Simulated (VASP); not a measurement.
# TiCl2 (Fm-3m) in VASP: further runs

TiCl2 is run at these levels: PBEsol; tasks: single point, relaxation of cell and atoms.

All numbers are computed with VASP 6.6.1; they aren't measurements. Logs are shortened: lines on timing, memory, paths and dates and some standing lists are left out, and cuts for length are marked.

**1. The cell of the first run**

It takes space group Fm-3m (No. 225, cubic). The conventional cell has a = 6.117 Å, b = 6.117 Å, c = 6.117 Å, α = 90.00°, β = 90.00°, γ = 90.00°. Ti (site symmetry m-3m) has 8 Cl at 2.65 Å within 3.5 Å. Cl (site symmetry -43m) has 4 Ti at 2.65 Å and 6 Cl at 3.06 Å within 3.5 Å.

**2. Single point, PBEsol, collinear spin**

Contents of INCAR:

```
PREC = Accurate ; ENCUT = 520
EDIFF = 1E-6 ; ISMEAR = 0
SIGMA = 0.02 ; LREAL = F
LASPH = T ; NELM = 150
ALGO = Normal ; ISIF = 2
LWAVE = F ; LCHARG = T
ISPIN = 2 ; MAGMOM = 1 0 0
LORBIT = 11 ; LMAXMIX = 4
GGA = PS ; LELF = T
LVHAR = T ; NBANDS = 24
```

Contents of KPOINTS:

```
Automatic mesh
0
Gamma
  8 8 8
```

Contents of POSCAR:

```
TiCl2
1.0
    0.0000000000      3.0585208695      3.0585208695
    3.0585208695      0.0000000000      3.0585208695
    3.0585208695      3.0585208695      0.0000000000
Ti Cl
1 2
Direct
    0.0000000000      0.0000000000      0.0000000000
    0.2500000000      0.2500000000      0.2500000000
    0.7500000000      0.7500000000      0.7500000000
```

Potentials or basis: VASP PAW PBE potentials, release 64 (Ti_sv, Cl).

Command:

```bash
$ cat potpaw_PBE.64/Ti_sv/POTCAR potpaw_PBE.64/Cl/POTCAR > POTCAR
$ mpirun -np 1 vasp_std > vasp.out
```

OUTCAR:

```text
PREC = Accurate
   ENCUT = 520
   EDIFF = 1E-6
   ISMEAR = 0
   LREAL = F
   LASPH = T
   NELM = 150
   ISIF = 2
   ISPIN = 2
   LORBIT = 11
   GGA = PS

 ion  position               nearest neighbor table
   1  0.000  0.000  0.000-   3 2.65   3 2.65   3 2.65   2 2.65   2 2.65   2 2.65   3 2.65   2 2.65

   2  0.250  0.250  0.250-   1 2.65   1 2.65   1 2.65   1 2.65
   3  0.750  0.750  0.750-   1 2.65   1 2.65   1 2.65   1 2.65

  LATTYP: Found a face centered cubic cell.
 ALAT       =     6.1170417390

  Lattice vectors:

 A1 = (   0.0000000000,   3.0585208695,   3.0585208695)
 A2 = (   3.0585208695,   0.0000000000,   3.0585208695)
 A3 = (   3.0585208695,   3.0585208695,   0.0000000000)

Analysis of symmetry for initial positions (statically):
=====================================================================
 Subroutine PRICEL returns:
 Original cell was already a primitive cell.

 Routine SETGRP: Setting up the symmetry group for a
 face centered cubic supercell.

 Subroutine GETGRP returns: Found 48 space group operations
 (whereof 48 operations were pure point group operations)
 out of a pool of 48 trial point group operations.

The static configuration has the point symmetry O_h .

Analysis of symmetry for dynamics (positions and initial velocities):
=====================================================================
 Subroutine PRICEL returns:
 Original cell was already a primitive cell.

 Routine SETGRP: Setting up the symmetry group for a
 face centered cubic supercell.

 Subroutine GETGRP returns: Found 48 space group operations
 (whereof 48 operations were pure point group operations)
 out of a pool of 48 trial point group operations.

The dynamic configuration has the point symmetry O_h .

Analysis of structural, dynamic, and magnetic symmetry:
=====================================================================
 Subroutine PRICEL returns:
 Original cell was already a primitive cell.

 Routine SETGRP: Setting up the symmetry group for a
 face centered cubic supercell.

 Subroutine GETGRP returns: Found 48 space group operations
 (whereof 48 operations were pure point group operations)
 out of a pool of 48 trial point group operations.

The overall configuration has the point symmetry O_h .

 Subroutine INISYM returns: Found 48 space group operations
 (whereof 48 operations are pure point group operations),
 and found     1 'primitive' translations

----------------------------------------------------------------------------------------

                                     Primitive cell

  volume of cell :      57.2222

  direct lattice vectors                    reciprocal lattice vectors
     0.000000000  3.058520870  3.058520870    -0.163477714  0.163477714  0.163477714
     3.058520870  0.000000000  3.058520870     0.163477714 -0.163477714  0.163477714
     3.058520870  3.058520870  0.000000000     0.163477714  0.163477714 -0.163477714

  length of vectors
     4.325401694  4.325401694  4.325401694     0.283151707  0.283151707  0.283151707

  position of ions in fractional coordinates (direct lattice)
     0.000000000  0.000000000  0.000000000
     0.250000000  0.250000000  0.250000000
     0.750000000  0.750000000  0.750000000

  ion indices of the primitive-cell ions
   primitive index   ion index
                 1           1
                 2           2
                 3           3

----------------------------------------------------------------------------------------

 KPOINTS: Automatic mesh

Automatic generation of k-mesh.
 Grid dimensions read from file:
 generate k-points for:    8    8    8

 Generating k-lattice:

  Cartesian coordinates                     Fractional coordinates (reciprocal lattice)
    -0.020434714  0.020434714  0.020434714     0.125000000  0.000000000  0.000000000
     0.020434714 -0.020434714  0.020434714     0.000000000  0.125000000  0.000000000
     0.020434714  0.020434714 -0.020434714     0.000000000  0.000000000  0.125000000

  Length of vectors
     0.035393963  0.035393963  0.035393963

  Shift w.r.t. Gamma in fractional coordinates (k-lattice)
     0.000000000  0.000000000  0.000000000

 Subroutine IBZKPT returns following result:
 ===========================================

 Found     29 irreducible k-points:

 Following reciprocal coordinates:
            Coordinates               Weight
  0.000000  0.000000  0.000000      1.000000
  0.125000  0.000000  0.000000      8.000000
  0.250000  0.000000  0.000000      8.000000
  0.375000  0.000000  0.000000      8.000000
  0.500000  0.000000  0.000000      4.000000
  0.125000  0.125000  0.000000      6.000000
[... 16 lines left out ...]
  0.500000  0.250000  0.125000     48.000000
 -0.375000  0.250000  0.125000     24.000000
 [... further k-points ...]
   k-points           NKPTS =     29   k-points in BZ     NKDIM =     29   number of bands    NBANDS=     24
   number of dos      NEDOS =    301   number of ions     NIONS =      3
   total plane-waves  NPLWV =  32768
   dimension x,y,z NGX =    32 NGY =   32 NGZ =   32
   dimension x,y,z NGXF=    64 NGYF=   64 NGZF=   64
   ions per type =               1   2
   NGX,Y,Z   is equivalent  to a cutoff of  12.30, 12.30, 12.30 a.u.
   NGXF,Y,Z  is equivalent  to a cutoff of  24.60, 24.60, 24.60 a.u.
 SYSTEM =  unknown system
   PREC   = accura    normal or accurate (medium, high low for compatibility)
   ISTART =      0    job   : 0-new  1-cont  2-samecut
   ICHARG =      2    charge: 1-file 2-atom 10-const
   ISPIN  =      2    spin polarized calculation?
   LNONCOLLINEAR =      F non collinear calculations
   LSORBIT =      F    spin-orbit coupling
   LASPH  =      T    aspherical Exc in radial PAW
   ENCUT  =  520.0 eV  38.22 Ry    6.18 a.u.   8.04  8.04  8.04*2*pi/ulx,y,z
   NELM   =    150;   NELMIN=  2; NELMDL= -5     # of ELM steps
   EDIFF  = 0.1E-05   stopping-criterion for ELM
   LREAL  =      F    real-space projection
   EDIFFG = 0.1E-04   stopping-criterion for IOM
   NSW    =      0    number of steps for IOM
   IBRION =     -1    ionic relax: 0-MD 1-quasi-New 2-CG
   NFREE  =      0    steps in history (QN), initial steepest desc. (CG)
   ISIF   =      2    stress and relaxation
   ISYM   =      2    0-nonsym 1-usesym 2-fastsym
   POTIM  = 0.5000    time-step for ionic-motion
   TEBEG  =    0.0;   TEEND  =   0.0 temperature during run
   PSTRESS=    0.0 pullay stress
   NELECT =      26.0000    total number of electrons
   NUPDOWN=      -1.0000    fix difference up-down
   EMIN   =  10.00;   EMAX   =-10.00  energy-range for DOS
   EFERMI =   0.00;   METHOD = LEGACY
   ISMEAR =     0;   SIGMA  =   0.02  broadening in eV -4-tet -1-fermi 0-gaus
   EFERMI_NEDOS =   21; number of points for ismear=-14 and -15
   IALGO  =     38    algorithm
   IMIX   =      4    mixing-type and parameters
     AMIX     =   0.40;   BMIX     =  1.00
     AMIX_MAG =   1.60;   BMIX_MAG =  1.00
  volume/ion in A,a.u.               =      19.07       128.72
  Fermi-wavevector in a.u.,A,eV,Ry     =   1.258571  2.378355 21.551653  1.584002
  Thomas-Fermi vector in A             =   2.392174
   LORBIT       =     11    0 simple, 1 ext, 2 COOP (PROOUT), +10 PAW based schemes
   GGA     = PS    functional components
   LHFCALC =     F    Hartree Fock is set to
   AEXX    =    0.0000 exact exchange contribution
   IVDW    =     0    specifies the selected vdW correction
   LEPSILON=     F    determine dielectric tensor
   LRPA    =     F    only Hartree local field effects (RPA)
 spin polarized calculation
 Gauss-broadening in eV      SIGMA  =   0.02
  energy-cutoff  :      520.00
  volume of cell :       57.22
 maximum number of plane-waves:      1572
   NGX = 17   NGY = 17   NGZ = 17

 number of electron      25.9999994 magnetization       1.9999435

 Free energy of the ion-electron system (eV)
  ---------------------------------------------------
  ext. energy  EPLUGINS =         0.00000000
  ---------------------------------------------------
  free energy    TOTEN  =       -15.92130301 eV

  energy without entropy =      -15.92130301  energy(sigma->0) =      -15.92130301

 E-fermi :   6.8339     XC(G=0): -10.2217

 val. band max:        6.6934557436   @ k =   0.5000   0.5000   0.0000
 cond. band min:       7.5386366800   @ k =   0.5000   0.0000   0.0000
 fundamental gap:      0.8451809363
 Fermi energy:         6.8339380005

 spin component 1

 k-point     1 :       0.0000    0.0000    0.0000
  band No.  band energies     occupation
      1     -50.8846      1.00000
      2     -27.2902      1.00000
      3     -27.2902      1.00000
      4     -27.2902      1.00000
      5     -11.4069      1.00000
      6      -9.0557      1.00000
[... 16 lines left out ...]
     23      14.5832      0.00000
     24      17.0433      0.00000
[... 598 lines left out ...]
      2     -27.3059      1.00000
      3     -27.2976      1.00000
      4     -27.2939      1.00000
      5     -10.2512      1.00000
      6     -10.1775      1.00000
[... 16 lines left out ...]
     23      16.7137      0.00000
     24      16.7421      0.00000

 [... further k-points ...]

 spin component 2

 k-point     1 :       0.0000    0.0000    0.0000
  band No.  band energies     occupation
      1     -49.3786      1.00000
      2     -25.7796      1.00000
      3     -25.7796      1.00000
      4     -25.7796      1.00000
      5     -11.3661      1.00000
      6      -9.0879      1.00000
[... 16 lines left out ...]
     23      15.2750      0.00000
     24      17.7130      0.00000
[... 598 lines left out ...]
      2     -25.7981      1.00000
      3     -25.7884      1.00000
      4     -25.7838      1.00000
      5     -10.2469      1.00000
      6     -10.1766      1.00000
[... 16 lines left out ...]
     23      16.9743      0.00000
     24      17.0891      0.00000

 [... further k-points ...]

------------------------ aborting loop because EDIFF is reached ----------------------------------------

  FORCE on cell =-STRESS in cart. coord.  units (eV):
  Direction    XX          YY          ZZ          XY          YZ          ZX
  --------------------------------------------------------------------------------------
  -------------------------------------------------------------------------------------
  Total        0.0412182      0.0412182      0.0412182      0.0000000      0.0000000     -0.0000000
  in kB        1.1540783      1.1540783      1.1540783      0.0000000      0.0000000     -0.0000000
  external PRESSURE =       1.1540783 kB  Pullay stress =       0.0000000 kB

 VOLUME and BASIS-vectors are now :
 -----------------------------------------------------------------------------
  energy-cutoff  :      520.00
  volume of cell :       57.22
      direct lattice vectors                 reciprocal lattice vectors
     0.000000000  3.058520870  3.058520870    -0.163477714  0.163477714  0.163477714
     3.058520870  0.000000000  3.058520870     0.163477714 -0.163477714  0.163477714
     3.058520870  3.058520870  0.000000000     0.163477714  0.163477714 -0.163477714

 POSITION                                       TOTAL-FORCE (eV/Angst)
 -----------------------------------------------------------------------------------
      0.00000      0.00000      0.00000        -0.000000      0.000000      0.000000
      1.52926      1.52926      1.52926        -0.000000      0.000000      0.000000
      4.58778      4.58778      4.58778         0.000000     -0.000000     -0.000000
 -----------------------------------------------------------------------------------
    total drift:                                0.000000     -0.000000      0.000000

  FREE ENERGIE OF THE ION-ELECTRON SYSTEM (eV)
  ---------------------------------------------------
  free  energy   TOTEN  =       -15.9213030097 eV

  energy  without entropy=      -15.9213030097  energy(sigma->0) =      -15.92130301

 total charge

# of ion       s       p       d       tot
------------------------------------------
    1        2.102   6.042   1.980  10.125
    2        1.590   3.525   0.000   5.115
    3        1.590   3.525   0.000   5.115
--------------------------------------------------
tot          5.282  13.092   1.980  20.355

 magnetization (x)

# of ion       s       p       d       tot
------------------------------------------
    1        0.021   0.014   1.570   1.606
    2       -0.002  -0.040   0.000  -0.042
    3       -0.002  -0.040   0.000  -0.042
--------------------------------------------------
tot          0.016  -0.065   1.570   1.521
```

Run time: 32 s. Hardware: 1 thread of Intel Xeon 6975P-C (Granite Rapids), shared host; peak memory 0.23 GiB.

What came out:

```yaml
Free_energy: -15.9213 eV
Pressure: 0.1 GPa
Band_gap_on_the_k_mesh: 0.85 eV
Net_moment: 2.00 μB per cell
Site_moments: Ti +1.61; Cl -0.04 μB
Valence_electrons_inside_the_program's_atomic_spheres: Ti 10.12; Cl 5.12
```

Levels at points of the mesh, in eV from the valence-band top:
Spin up:
```csv
k point,band 11,band 12,band 13,band 14,band 15,band 16,band 17,band 18
"(0.00, 0.00, 0.00)",-3.64,-3.64,-0.62,-0.62,2.21,2.21,2.21,2.39
"(0.50, 0.00, 0.00)",-5.22,-5.22,-0.24,-0.24,0.85,1.89,1.89,5.23
"(0.50, 0.50, 0.00)",-3.78,-2.72,-0.69,0.00,0.85,1.40,1.40,3.95
```
Spin down:
```tsv
k point	band 8	band 9	band 10	band 11	band 12	band 13	band 14	band 15	band 16	band 17
(0.00, 0.00, 0.00)	-6.57	-6.57	-3.62	-3.62	-3.62	1.25	1.25	3.09	3.09	3.09
(0.50, 0.00, 0.00)	-5.72	-5.65	-5.41	-5.15	-5.15	1.52	1.52	1.80	3.04	3.04
(0.50, 0.50, 0.00)	-6.69	-6.69	-3.65	-3.65	-2.74	0.87	1.78	2.20	2.22	2.22
```

Caveat: the PAW data sets were made with another functional, which shifts forces and pressure a little.

**3. Single point, PBEsol, collinear spin**

This run uses another cell than the first one, of 19.84 Å³/atom.

Contents of INCAR:

```
SYSTEM = TiCl2
PREC = Accurate
ENCUT = 520
EDIFF = 1E-6
ISMEAR = 0
SIGMA = 0.02
LREAL = .FALSE.
LASPH = .TRUE.
NELM = 150
ALGO = Normal
ISIF = 2
LWAVE = .FALSE.
LCHARG = .FALSE.
ISPIN = 2
MAGMOM = 1 0 0
LORBIT = 11
LMAXMIX = 4
GGA = PS
NBANDS = 24
```

Contents of KPOINTS:

```
regular mesh
0
G
  8 8 8
  0 0 0
```

Contents of POSCAR:

```
TiCl2
1.0
    0.0000000000      3.0987691808      3.0987691808
    3.0987691808      0.0000000000      3.0987691808
    3.0987691808      3.0987691808      0.0000000000
Ti Cl
1 2
Direct
    0.0000000000      0.0000000000      0.0000000000
    0.2500000000      0.2500000000      0.2500000000
    0.7500000000      0.7500000000      0.7500000000
```

Potentials or basis: VASP PAW PBE potentials, release 64 (Ti_sv, Cl).

Command:

```bash
$ cat potpaw_PBE.64/Ti_sv/POTCAR potpaw_PBE.64/Cl/POTCAR > POTCAR
$ mpirun -np 1 vasp_std > vasp.out
```

Run time: 46 s. Hardware: 1 thread of Intel Xeon 6975P-C (Granite Rapids), shared host; peak memory 0.27 GiB.

Results (log left out):

```yaml
Free_energy: -15.9064 eV
Pressure: -2.3 GPa
Band_gap_on_the_k_mesh: 0.81 eV
Net_moment: 2.00 μB per cell
Site_moments: Ti +1.62; Cl -0.04 μB
Valence_electrons_inside_the_program's_atomic_spheres: Ti 10.09; Cl 5.11
```

Levels at points of the mesh, in eV from the valence-band top:
Spin up:
```tsv
k point	band 12	band 13	band 14	band 15	band 16	band 17
(0.00, 0.00, 0.00)	-3.58	-0.56	-0.56	2.10	2.10	2.10
(0.50, 0.00, 0.00)	-5.07	-0.21	-0.21	0.81	1.79	1.79
(0.50, 0.50, 0.00)	-2.71	-0.61	0.00	0.81	1.34	1.34
```
Spin down:
```csv
k point,band 10,band 11,band 12,band 13,band 14,band 15
"(0.00, 0.00, 0.00)",-3.56,-3.56,-3.56,1.35,1.35,2.91
"(0.50, 0.00, 0.00)",-5.26,-5.00,-5.00,1.58,1.58,1.77
"(0.50, 0.50, 0.00)",-3.57,-3.57,-2.73,0.99,1.75,2.18
```

Caveat: the PAW data sets were made with another functional, which shifts forces and pressure a little.

**4. Relaxation of cell and atoms, PBEsol, collinear spin**

Contents of INCAR:

```
PREC     = Accurate       # precision mode
ENCUT    = 600            # plane-wave cutoff, eV
EDIFF    = 1E-7           # SCF threshold, eV
ISMEAR   = 0              # smearing method
SIGMA    = 0.02           # smearing width, eV
LREAL    = False          # projectors in reciprocal space
LASPH    = True           # aspherical terms in the spheres
NELM     = 150            # most SCF steps
ALGO     = Normal         # electronic algorithm
ISIF     = 3              # what is computed and relaxed
LWAVE    = False          # write WAVECAR
LCHARG   = False          # write CHGCAR
ISPIN    = 2              # spin polarisation
MAGMOM   = 1 0 0          # initial moments
LORBIT   = 11             # projections on sites
LMAXMIX  = 4              # l up to which the mixer works
GGA      = PS             # functional
IBRION   = 2              # ionic algorithm
NSW      = 80             # ionic steps
EDIFFG   = -0.01          # ionic threshold
```

Contents of KPOINTS:

```
regular mesh
0
Gamma
  8 8 8
```

Contents of POSCAR:

```
TiCl2
1.0
    0.0000000000      3.0585208701      3.0585208701
    3.0585208701      0.0000000000      3.0585208701
    3.0585208701      3.0585208701      0.0000000000
Ti Cl
1 2
Direct
    0.0000000000      0.0000000000      0.0000000000
    0.2500000000      0.2500000000      0.2500000000
    0.7500000000      0.7500000000      0.7500000000
```

Command:

```bash
$ cat potpaw_PBE.64/Ti_sv/POTCAR potpaw_PBE.64/Cl/POTCAR > POTCAR
$ mpirun -np 1 vasp_std > vasp.out
```

Wall time 4.3 min (1 thread of Intel Xeon 8259CL, shared host); peak memory 0.27 GiB.

Results (log left out):

```
Free energy                                           : -15.9226 eV
Relaxed volume                                        : 19.13 Å³/atom
Relaxed cell                                          : a = 4.330 Å, b = 4.330 Å, c = 4.330 Å, α = 60.00°, β = 60.00°, γ = 60.00°
Space group after relaxing (to 0.1 Å)                 : Fm-3m (No. 225)
Energy gained by relaxing                             : 0.0 meV/atom
Ionic steps                                           : 2
Pressure after relaxing                               : 0.0 GPa
Band gap on the k mesh                                : 0.84 eV
Net moment                                            : 2.00 μB per cell
Site moments                                          : Ti +1.61; Cl -0.04 μB
Valence electrons inside the program's atomic spheres : Ti 10.12; Cl 5.11
```

Final structure:
```xyz
3
Lattice="0.0000 3.0615 3.0615 3.0615 0.0000 3.0615 3.0615 3.0615 0.0000" Properties=species:S:1:pos:R:3 pbc="T T T"
Ti    3.0615    0.0000    3.0615
Cl    1.5308    1.5308    1.5308
Cl    4.5923    4.5923    4.5923
```

Levels at points of the mesh, in eV from the valence-band top:
Spin up:
| k point | band 10 | band 11 | band 12 | band 13 | band 14 | band 15 | band 16 | band 17 | band 18 |
| --- | --- | --- | --- | --- | --- | --- | --- | --- | --- |
| (0.00, 0.00, 0.00) | -3.64 | -3.64 | -3.64 | -0.62 | -0.62 | 2.20 | 2.20 | 2.20 | 2.37 |
| (0.50, 0.00, 0.00) | -5.49 | -5.21 | -5.21 | -0.24 | -0.24 | 0.84 | 1.88 | 1.88 | 5.23 |
| (0.50, 0.50, 0.00) | -3.77 | -3.77 | -2.72 | -0.68 | 0.00 | 0.85 | 1.39 | 1.39 | 3.95 |
Spin down:
```tsv
k point	band 8	band 9	band 10	band 11	band 12	band 13	band 14	band 15	band 16	band 17
(0.00, 0.00, 0.00)	-6.55	-6.55	-3.62	-3.62	-3.62	1.25	1.25	3.08	3.08	3.08
(0.50, 0.00, 0.00)	-5.70	-5.63	-5.40	-5.14	-5.14	1.53	1.53	1.79	3.04	3.04
(0.50, 0.50, 0.00)	-6.67	-6.67	-3.64	-3.64	-2.74	0.88	1.78	2.20	2.21	2.21
```

Caveat: the PAW data sets were made with another functional, which shifts forces and pressure a little. A k mesh can miss the band edges.

(Continued in part 2 of 2.)
